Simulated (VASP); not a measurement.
Level of theory: PBE GGA, VASP's PBE PAW potentials (set 64) (plane waves; VASP).

VASP input:

### POSCAR
```
ZnSnO3
1
    2.6754450000     1.5446690000     4.7414830000
   -2.6754450000     1.5446690000     4.7414830000
    0.0000000000    -3.0893380000     4.7414830000
Zn Sn O
2 2 6
Direct
  0.2840700000   0.2840700000   0.2840700000
  0.7840700000   0.7840700000   0.7840700000
  0.0018400000   0.0018400000   0.0018400000
  0.5018400000   0.5018400000   0.5018400000
  0.8927700000   0.2128100000   0.6071000000
  0.6071000000   0.8927700000   0.2128100000
  0.2128100000   0.6071000000   0.8927700000
  0.1071000000   0.7128100000   0.3927700000
  0.7128100000   0.3927700000   0.1071000000
  0.3927700000   0.1071000000   0.7128100000
```

INCAR:
```
# general
SYSTEM  = ZnSnO3
PREC    = Accurate
ENCUT   = 400
LREAL   = .False.
LASPH   = .True.

# electronic loop
EDIFF   = 1E-6
NELM    = 100
ALGO    = Normal
LMAXMIX = 4

# smearing
ISMEAR  = -1
SIGMA   = 0.02

# functional
GGA     = PE

# ions
ISIF    = 2

# output
LWAVE   = .False.
LCHARG  = .False.
```

File KPOINTS:
```
Automatic
0
gamma
5 5 5
```

POTCAR, in this order: Zn Sn_d O (PBE.64 set). Program: vasp_std.

Question: What will the output report for the number of irreducible k-points (NKPTS), largest plane-wave count, number of space-group operations, FFT grid (NGX, NGY, NGZ)?

Answer: 
The number of irreducible k-points (NKPTS) comes out as 19 and the largest plane-wave count is 2152. The number of space-group operations is 6 and the FFT grid (NGX, NGY, NGZ) comes out as 40 × 40 × 40.

The structure comes from a computed database's ZnSnO3 entry; how it stands against other phases isn't given here. The cell was not relaxed at this level.
